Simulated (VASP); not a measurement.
OSZICAR of a VASP run on CdIn₂O₄ (space group Fd-3m):

### OSZICAR
```
       N       E                     dE             d eps       ncg     rms          rms(c)
DAV:   1     0.160833887121E+04    0.16083E+04   -0.50057E+04   156   0.184E+03
DAV:   2     0.216652518799E+03   -0.13917E+04   -0.13269E+04   164   0.550E+02
DAV:   3    -0.618471487915E+02   -0.27850E+03   -0.26721E+03   174   0.242E+02
DAV:   4    -0.851991583072E+02   -0.23352E+02   -0.23054E+02   192   0.750E+01
DAV:   5    -0.858545345223E+02   -0.65538E+00   -0.65407E+00   176   0.125E+01    0.261E+01
DAV:   6    -0.699171145146E+02    0.15937E+02   -0.65679E+01   208   0.600E+01    0.176E+01
DAV:   7    -0.701003477315E+02   -0.18323E+00   -0.72158E+00   168   0.115E+01    0.859E+00
DAV:   8    -0.698939132829E+02    0.20643E+00   -0.71391E-01   208   0.467E+00    0.391E+00
DAV:   9    -0.698503714167E+02    0.43542E-01   -0.19620E-01   200   0.305E+00    0.579E-01
DAV:  10    -0.698533681938E+02   -0.29968E-02   -0.38774E-02   168   0.144E+00    0.483E-01
DAV:  11    -0.698537075589E+02   -0.33937E-03   -0.20749E-03   208   0.211E-01    0.333E-01
DAV:  12    -0.698551198179E+02   -0.14123E-02   -0.11042E-03   148   0.134E-01    0.941E-02
DAV:  13    -0.698551893062E+02   -0.69488E-04   -0.78113E-05   166   0.541E-02    0.716E-02
DAV:  14    -0.698552001835E+02   -0.10877E-04   -0.29950E-05   152   0.272E-02    0.652E-03
DAV:  15    -0.698552008691E+02   -0.68558E-06   -0.71449E-06   180   0.118E-02
   1 F= -.69855201E+02 E0= -.69855201E+02  d E =-.124691E-13
```

Question: Which electronic solver shows in the log?

Answer: It is blocked Davidson (ALGO = Normal, or the opening steps of other solvers). The INCAR had ALGO = Normal.

Question: Can the final energy be trusted as converged?

Answer: The calculation finished and met its thresholds. It stopped with EDIFF = 1E-6, NELM = 100 (PBEsol GGA, plane waves, VASP's PBE PAW potentials (set 64)).

The structure comes from a computed database's CdIn2O4 entry; how it stands against other phases isn't given here. The cell was not relaxed at this level. The k-mesh is coarse (spacing up to 1.16 per Å, 2π included), so the numbers may not be converged in it. The run is one of a series of settings (KPOINTS 1×1×1 Γ-centred mesh against the base run), some of them coarse on purpose.
